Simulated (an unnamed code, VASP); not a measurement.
**Cross-check of AlN between VASP and the unnamed code**

One calculation is typed for both programs; each brings its own data sets. How far apart do they land? The cell is generated by rule, not measured, and may not be a known phase. The structure shown is the end of the unnamed-code relaxation below.

Main program and level: unnamed code; plane waves, with VASP 6.6.1 beside it; PBE.

The structure was built from a prototype and need not be the compound's stable phase.

## Step 1: Starting point

The structure is tetragonal, space group I-4m2 (No. 119). Conventional cell: a = 3.097 Å, b = 3.097 Å, c = 4.427 Å, α = 90.00°, β = 90.00°, γ = 90.00°. Nearest to Al lie 4 N at 1.90 Å. N has 4 Al at 1.90 Å nearest. Farther neighbours and most contacts between anions are not listed.

## Step 2: unnamed code: relaxation, PBE

The unnamed code runs on its default PAW (the set named soft_2) files.

This run makes the geometry at which the two programs are then compared.

Contents of input.yaml:

```yaml
crystal:
  lattice:
    - [3.0971277016, 0.0, 0.0]
    - [0.0, 3.0971277016, 0.0]
    - [0.0, 0.0, 4.414]
  atoms:
    - { symbol: Al, position: [0.0, 0.0, 0.0] }
    - { symbol: "N", position: [0.5, 0.0, 0.25] }
    - { symbol: Al, position: [0.5, 0.5, 0.5] }
    - { symbol: "N", position: [0.0, 0.5, 0.75] }
kpoints:
  mp_grid: { grid: [8, 8, 6] }
scf:
  occupations: { method: fixed }
  max_iter: 120
hamiltonian:
  xc: pbe
output: {}
relax:
  f_tol: 0.01
  max_steps: 40
  cell: { fix: [a, b, angles] }
```

Launch:

```bash
dft run input.yaml --threads 8 --pin off --max-ram 20480MiB --backend cpu --events-out ev --progress --plain --runs-dir out
```

Numbers of over 12 decimals in the logs are rounded to 6 here.

Log:

```text
Engine: dft, x86_64-unknown-linux-gnu
Pseudopotentials: kind: paw
Pseudopotential: Al, paw, valence charge 3, recommended cutoff 420 eV (normal), Al.paw
Pseudopotential: N, paw, valence charge 5, recommended cutoff 420 eV (normal), N.paw
Functional definition: PBE
  parameter kappa = 0.804
  parameter beta = 0.066725
  exchange = pbe_x(kappa = kappa, mu = beta*pi^2/3)
  correlation = pbe_c(beta = beta)
Crystal: 4 atoms, lattice volume = 42.340 Å³
Basis set: ecut = 420 eV, 831 PW (Γ), exchange–correlation on 48×48×60 points (8 copies of the dense FFT grid, shifted against one another)
Bands: 12, of which v1, the nominal top of the filled ones, is band 8 counted from 1 (7 counted from 0)
Symmetry: 16 space group operations
Space group: I-4m2 (ITA 119), of the structure as read, at distance tolerance 3.5e-5 Å
k-points: 60 of 384 (time reversal used)
Non-local potential: Al, projectors of the file, l = 0: 2, l = 1: 2, l = 2: 1
Non-local potential: N, projectors of the file, l = 0: 2, l = 1: 2, l = 2: 1
PAW form: soft (Blöchl's): semilocal exchange-correlation on the pseudo side does not see the compensation charge
PAW one-centre angular grid: Al, 110 points (default); XC on 64 Gauss nodes
PAW one-centre angular grid: N, 110 points (default); XC on 64 Gauss nodes
Initial density: superposition of atomic densities (neutral atoms: chi_scale 0, normalization atom), corrected by the library's trained network
Initial wavefunctions: pseudopotential atomic-orbital guess
Functional: x = pbe(κ = 0.804, μ = 0.219515), c = pbe(β = 0.066725)
SCF iter   1: F=—  HF=-1848.419417 eV  |F-HF|=—  |Δ(HF+E_count)|=         —  Δρ=6.93e-4  dr2=6.33e-5  ethr=1.77e-3  ⟨swp⟩=5.0  Hψ=3987  notcnv=0  defer=89
preconditioner: auto → none  [insulator: Δε(μ)=3.297 eV  Ē_g=13.081 eV  n_scr=6 (ndim 8)  ℏωp=22.8 eV  f_vac=0.000  ε∞_Penn≈4.0]
SCF iter   2: F=—  HF=-1848.419670 eV  |F-HF|=—  |Δ(HF+E_count)|=   2.53e-4  Δρ=3.32e-4  dr2=1.49e-5  ethr=3.96e-7  ⟨swp⟩=2.2  Hψ=1776  notcnv=0  defer=120
SCF iter   3: F=—  HF=-1848.419743 eV  |F-HF|=—  |Δ(HF+E_count)|=   7.32e-5  Δρ=1.39e-4  dr2=6.21e-6  ethr=9.30e-8  ⟨swp⟩=2.0  Hψ=1200  notcnv=0  defer=120
iter 4 did not close the SCF: its close was put off for the readings that it lacked (scf_convergence_deferred on its scf_iter line)
SCF iter   4: F=-1848.419742 eV  HF=-1848.419742 eV  |F-HF|=3.98e-8  |Δ(HF+E_count)|=   8.11e-7  Δρ=1.27e-5  dr2=3.85e-8  ethr=3.88e-8  ⟨swp⟩=2.1  Hψ=1083  notcnv=0  defer=120
iter 5 did not close the SCF: its close was put off for the readings that it lacked (scf_convergence_deferred on its scf_iter line)
SCF iter   5: F=-1848.419742 eV  HF=-1848.419742 eV  |F-HF|=4.84e-9  |Δ(HF+E_count)|=   4.54e-8  Δρ=5.02e-6  dr2=4.59e-9  ethr=2.41e-10  ⟨swp⟩=2.2  Hψ=1164  notcnv=0  defer=120
SCF iter   6: F=-1848.419742 eV  HF=-1848.419742 eV  |F-HF|=1.30e-10  |Δ(HF+E_count)|=   5.72e-9  Δρ=6.56e-7  dr2=6.21e-11  ethr=2.87e-11  ⟨swp⟩=1.7  Hψ=2193  notcnv=0
SCF 1 converged in 6 iterations: F = -1848.419742 eV  dr2 = 6.21e-11
  greatest PAW one-centre occupation: 0.787 electrons in one spin orbital (limit 2), on the N atom at site 3 (counted from 0), in its partial waves of l = 0
relax step   1: F+E_penalty+E_count = -1848.41974229 eV  Δ(F+E_penalty+E_count) = +0.000e0 eV  max|allowed force component| = 3.665e-17 eV/Å  Δτ_max = 0.0000 Å  P = +1.582 GPa  Ω = 42.340 Å³  fix = [a, b, alpha, beta, gamma]  reactions: a +1.931, b +1.931 GPa  (6 SCF iters, dr2 threshold 1.00e-7 eV, accepted)
[...]
relax step   2: F+E_penalty+E_count = -1848.41980355 eV  Δ(F+E_penalty+E_count) = -6.126e-5 eV  max|allowed force component| = 1.540e-16 eV/Å  Δτ_max = 0.0000 Å  P = +1.245 GPa  Ω = 42.410 Å³  energy of the carried Pulay correction = -2.147e-4 eV  fix = [a, b, alpha, beta, gamma]  reactions: a +1.674, b +1.674 GPa  (4 SCF iters, dr2 threshold 4.00e-7 eV, accepted)
[...]
relax step   3: F+E_penalty+E_count = -1848.41970255 eV  Δ(F+E_penalty+E_count) = +1.010e-4 eV  max|allowed force component| = 1.674e-16 eV/Å  Δτ_max = 0.0000 Å  P = +0.985 GPa  Ω = 42.464 Å³  energy of the carried Pulay correction = -3.809e-4 eV  fix = [a, b, alpha, beta, gamma]  reactions: a +1.477, b +1.477 GPa  (4 SCF iters, dr2 threshold 3.72e-7 eV, accepted)
[...]
relax step   4: F+E_penalty+E_count = -1848.42009056 eV  Δ(F+E_penalty+E_count) = -3.880e-4 eV  max|allowed force component| = 1.804e-16 eV/Å  Δτ_max = 0.0000 Å  P = +1.001 GPa  Ω = 42.464 Å³  fix = [a, b, alpha, beta, gamma]  reactions: a +1.487, b +1.487 GPa  stress off target by 3.07e-2 GPa on what of the cell is left free  SCF on the basis re-selected at this cell (its energy is not comparable with the rows above)  (5 SCF iters)
basis re-selected at this cell: Δ(F+E_penalty+E_count) = -3.880e-4 eV, ΔP = +0.017 GPa vs the last step (what re-selecting the basis moved, of the pressure what is left beyond the Pulay correction that the steps carried, after the strain that the cell walked since its last selection, with what the two solves' SCF thresholds leave and, on support functions, any second-order correction that the steps lacked; it is no m [...]
SCF converged after 5 iterations
Free energy (F): -1848.420091 eV
Harris-Foulkes:  -1848.420091 eV  (|F-HF|=4.32e-12)
Internal energy: -1848.420091 eV  (E = F + TS)
E sigma→0 (E₀):  -1848.420091 eV
Fermi energy:    6.790383 eV
--- Per-component energies (eV) ---
  E_band       = 28.187704
  E_kinetic    = 317.345724
  E_local      = -449.030369  (includes V_loc(G=0)·N_el)
  E_nonlocal   = 110.697697
  E_hartree    = 155.415880
  E_xc         = -203.218438
  E_vxc        = -215.329139  (∫ρ·V_xc dr)
  E_paw        = -1190.137867  (= ΣΔE_a)
  E_vpaw       = -46.328232  (= ΣTr[D̂ρ^β])
  E_aug_tail   = 0.000196  (compensation charges beyond the density's cutoff)
  E_ewald      = -589.492915
  E_smearing   = -0.000000  (= −TS)
  E_closure    = 0.000000  (closes the sum)
  Σ components = -1848.420091   (vs F -1848.420091, Δ=0.00e0)
--- Forces (eV/Å), atoms counted from 1 ---
  atom   1  Al     0.00000000    -0.00000000     0.00000000
  atom   2  N     -0.00000000     0.00000000    -0.00000000
  atom   3  Al     0.00000000    -0.00000000     0.00000000
  atom   4  N     -0.00000000     0.00000000    -0.00000000
  max |Σ_I F_I| component: 2.64e-16 eV/Å
--- Stress (GPa, compression-positive) ---
        1.486799       0.000000      -0.000000
        0.000000       1.486799       0.000000
       -0.000000       0.000000       0.030666
  P = ⅓ Tr σ = 1.0014 GPa (10.014 kbar)
--- Relaxed structure (3 steps of the walk, 3 accepted, 1 SCFs on fresh bases) ---
  F+E_penalty+E_count = -1848.42009056 eV   max|allowed force component| = 1.804e-16 eV/Å   (the final SCF, on the basis selected at the relaxed cell)
  cell:  # Å, volume = 42.4637 Å³
    - [3.0971277016, 0.0, 0]
    - [0.0, 3.0971277016, 0]
    - [0, 0, 4.426894]
  atoms:
    - { symbol: Al, position: [0, 0, 0] }
    - { symbol: N, position: [0.5, 0, 0.25] }
    - { symbol: Al, position: [0.5, 0.5, 0.5] }
    - { symbol: N, position: [0, 0.5, 0.750000] }
```

Run time: 2.2 s. Hardware: 8 threads of AMD EPYC 7R43 (Zen 3), shared host; peak memory 0.39 GiB.

## Step 3: VASP: single point, PBE

The same cell, functional and mesh now go to VASP, with its own data sets.

Lines of VASP's logs that name or quote its potential files are left out.

Contents of INCAR:

```
SYSTEM = AlN
PREC = Accurate
ENCUT = 600
EDIFF = 1E-06
NELM = 120
ISMEAR = 0
SIGMA = 0.01
LREAL = .FALSE.
ALGO = Normal
GGA = PE
NBANDS = 14
LORBIT = 11
LWAVE = .FALSE.
LCHARG = .FALSE.
ISIF = 2
LASPH = .TRUE.
GGA_COMPAT = .FALSE.
EFERMI = MIDGAP
```

Contents of POSCAR:

```
AlN
1.0
    3.0971277016      0.0000000000      0.0000000000
    0.0000000000      3.0971277016      0.0000000000
    0.0000000000      0.0000000000      4.4268940837
Al N
2 2
Direct
    0.0000000000      0.0000000000      0.0000000000
    0.5000000000      0.5000000000      0.5000000000
    0.5000000000      0.0000000000      0.2500000000
    0.0000000000      0.5000000000      0.7500000000
```

Contents of KPOINTS:

```
Automatic mesh
0
Gamma
8 8 6
0 0 0
```

The projector-augmented-wave data sets are Al and N (PBE family, release 64).

Launch:

```bash
mpirun -np 1 vasp_std
```

Log:

```text
[banner, memory and clock lines left out]
running    1 mpi-ranks, on    1 nodes
 distrk:  each k-point on    1 cores,    1 groups
 distr:  one band on    1 cores,    1 groups

 POSCAR found type information on POSCAR AlN
 POSCAR found :  2 types and       4 ions
 LDA part: xc-table for (Slater+PW92), standard interpolation
 POSCAR, INCAR and KPOINTS ok, starting setup
 FFT: planning ... GRIDC
 FFT: planning ... GRID_SOFT
 FFT: planning ... GRID
 WAVECAR not read
 entering main loop
       N       E                     dE             d eps       ncg     rms          rms(c)
DAV:   1     0.546947877049E+02    0.54695E+02   -0.78169E+03  1680   0.112E+03
DAV:   2    -0.296493436167E+02   -0.84344E+02   -0.76771E+02  2236   0.229E+02
DAV:   3    -0.343498037177E+02   -0.47005E+01   -0.46791E+01  2310   0.570E+01
DAV:   4    -0.343861304021E+02   -0.36327E-01   -0.36320E-01  1878   0.554E+00
DAV:   5    -0.343865998570E+02   -0.46945E-03   -0.46944E-03  2274   0.622E-01    0.121E+01
DAV:   6    -0.296765238197E+02    0.47101E+01   -0.13099E+01  2052   0.283E+01    0.413E+00
DAV:   7    -0.297103733842E+02   -0.33850E-01   -0.73344E-01  1836   0.665E+00    0.288E+00
DAV:   8    -0.297006674093E+02    0.97060E-02   -0.71289E-02  1938   0.277E+00    0.557E-01
DAV:   9    -0.296955726608E+02    0.50947E-02   -0.15032E-02  2238   0.960E-01    0.253E-01
DAV:  10    -0.296961257895E+02   -0.55313E-03   -0.27101E-03  2016   0.371E-01    0.147E-01
DAV:  11    -0.296959899258E+02    0.13586E-03   -0.35189E-04  2100   0.148E-01    0.348E-02
DAV:  12    -0.296959915736E+02   -0.16478E-05   -0.15531E-05  2130   0.350E-02    0.818E-03
DAV:  13    -0.296959910157E+02    0.55790E-06   -0.72489E-06  2148   0.221E-02
   1 F= -.29695991E+02 E0= -.29695991E+02  d E =0.000000E+00
```

OUTCAR, selected parts (step 3):

```text
ion  position               nearest neighbor table
   1  0.000  0.000  0.000-   3 1.90   4 1.90   4 1.90   3 1.90   2 3.11   2 3.11   2 3.11   2 3.11
                             2 3.11   2 3.11   2 3.11   2 3.11
   2  0.500  0.500  0.500-   3 1.90   4 1.90   3 1.90   4 1.90   1 3.11   1 3.11   1 3.11   1 3.11
                             1 3.11   1 3.11   1 3.11   1 3.11
   3  0.500  0.000  0.250-   1 1.90   2 1.90   2 1.90   1 1.90
   4  0.000  0.500  0.750-   1 1.90   2 1.90   1 1.90   2 1.90

  LATTYP: Found a simple tetragonal cell.
 ALAT       =     3.0971277016
 C/A-ratio  =     1.4293547151

 Subroutine GETGRP returns: Found  8 space group operations
 (whereof  8 operations were pure point group operations)

The static configuration has the point symmetry D_2d.

 Found     60 irreducible k-points:

   k-points           NKPTS =     60   k-points in BZ     NKDIM =     60   number of bands    NBANDS=     14

   dimension x,y,z NGX =    28 NGY =   28 NGZ =   36
   dimension x,y,z NGXF=    56 NGYF=   56 NGZF=   72

   ENCUT  =  600.0 eV  44.10 Ry    6.64 a.u.   6.19  6.19  8.84*2*pi/ulx,y,z

   NELECT =      16.0000    total number of electrons

 k-points in reciprocal lattice and weights: Automatic mesh
   0.00000000  0.00000000  0.00000000       0.003
   0.12500000  0.00000000  0.00000000       0.010
   0.25000000  0.00000000  0.00000000       0.010
   0.37500000  0.00000000  0.00000000       0.010
   0.50000000  0.00000000  0.00000000       0.005
   0.12500000  0.12500000  0.00000000       0.010
   0.25000000  0.12500000  0.00000000       0.021
   0.37500000  0.12500000  0.00000000       0.021
   0.50000000  0.12500000  0.00000000       0.010
[...]
0.50000000  0.37500000  0.50000000       0.010
   0.50000000  0.50000000  0.50000000       0.003

 average (electrostatic) potential at core
       1 -71.8782       2 -71.8782       3 -60.1408       4 -60.1408

 E-fermi :   7.4470

 k-point     1 :       0.0000    0.0000    0.0000
  band No.  band energies     occupation
    ...
      4       4.0969      2.00000
      5       4.0969      2.00000
      6       5.7628      2.00000
      7       5.8080      2.00000
      8       5.8080      2.00000
      9       9.1343      0.00000
     10       9.8224      0.00000
     11      14.4022      0.00000
     12      18.1639      0.00000
     13      18.1639      0.00000
    ...

 k-point     2 :       0.1250    0.0000    0.0000
  band No.  band energies     occupation
    ...
      4       3.4014      2.00000
      5       4.2017      2.00000
      6       5.0154      2.00000
      7       5.5938      2.00000
      8       5.8078      2.00000
      9       9.7677      0.00000
     10      10.5230      0.00000
     11      14.9340      0.00000
     12      17.7394      0.00000
     13      18.3117      0.00000
    ...

 k-point     3 :       0.2500    0.0000    0.0000
  band No.  band energies     occupation
    ...
      4       2.2283      2.00000
      5       3.5639      2.00000
      6       4.4935      2.00000
      7       5.0837      2.00000
      8       5.7730      2.00000
      9      10.9753      0.00000
     10      11.7791      0.00000
     11      15.8469      0.00000
     12      17.0457      0.00000
     13      17.7703      0.00000
    ...

  Total        0.2949555      0.2949555     -0.0940031      0.0000000      0.0000000     -0.0000000
  in kB       11.1288358     11.1288358     -3.5467886      0.0000000      0.0000000     -0.0000000
  external PRESSURE =       6.2369610 kB  Pullay stress =       0.0000000 kB

  energy-cutoff  :      600.00
  volume of cell :       42.46
      direct lattice vectors                 reciprocal lattice vectors
     3.097127702  0.000000000  0.000000000     0.322879809  0.000000000  0.000000000
     0.000000000  3.097127702  0.000000000     0.000000000  0.322879809  0.000000000
     0.000000000  0.000000000  4.426894084     0.000000000  0.000000000  0.225892009

 POSITION                                       TOTAL-FORCE (eV/Angst)
 -----------------------------------------------------------------------------------
      0.00000      0.00000      0.00000         0.000000     -0.000000     -0.000000
      1.54856      1.54856      2.21345        -0.000000     -0.000000     -0.000000
      1.54856      0.00000      1.10672         0.000000      0.000000     -0.000000
      0.00000      1.54856      3.32017         0.000000      0.000000      0.000000
 -----------------------------------------------------------------------------------
    total drift:                                0.000000     -0.000000      0.000000

  FREE ENERGIE OF THE ION-ELECTRON SYSTEM (eV)
  ---------------------------------------------------
  free  energy   TOTEN  =       -29.6959910157 eV

  energy  without entropy=      -29.6959910157  energy(sigma->0) =      -29.69599102

 total charge
# of ion       s       p       d       tot
------------------------------------------
    1        0.368   0.436   0.000   0.804
    2        0.368   0.436   0.000   0.804
    3        1.220   2.616   0.000   3.835
    4        1.220   2.616   0.000   3.835
--------------------------------------------------
tot          3.175   6.104   0.000   9.279

[... 3 further parts left out ...]
```

The run ends at a pressure of 0.62 GPa.

## Step 4: Side by side

Known differences besides the potentials themselves: fixed occupations in the unnamed code, narrow Gaussian smearing in VASP; the cutoff is 420 eV in the unnamed code and 600 eV in VASP; the unnamed code's pressure holds a Pulay correction, VASP's none. Total energies have different zeros and are not compared.

Both answers:

| quantity | unnamed code | VASP | difference |
| --- | --- | --- | --- |
| pressure (GPa) | 1.00 | 0.62 | +0.38 |
| gap on the k mesh (eV) | 3.285 | 3.278 | +0.007 |

A gap on the mesh is an upper bound, since the band edges may lie between its points.

## Step 5: What came out

```yaml
difference_in_gap_on_the_k_mesh_single_point_pbe: 0.0068 eV
```

**Reading.** The difference in gap on the k mesh is 0.0068 eV (single point, PBE), within the 0.08 eV picked in this series as the mark of a large difference. How closely two codes agree says nothing of how well the functional describes the real material.

[Lines on the potential files, build, host, timing and source positions are cut from VASP's logs without a mark.]

[Logs are printed without paths, hosts, clocks, repeated set-up lines and the standing remarks that a program may print on its own settings, such as how far it seeks lower states.]

[Hosts, paths, dates, database ids (printed as entryN), source tags and the programs' standing remarks are cut or masked in the printed files.]

[VASP runs that did not converge can be left out without a line of their own.]
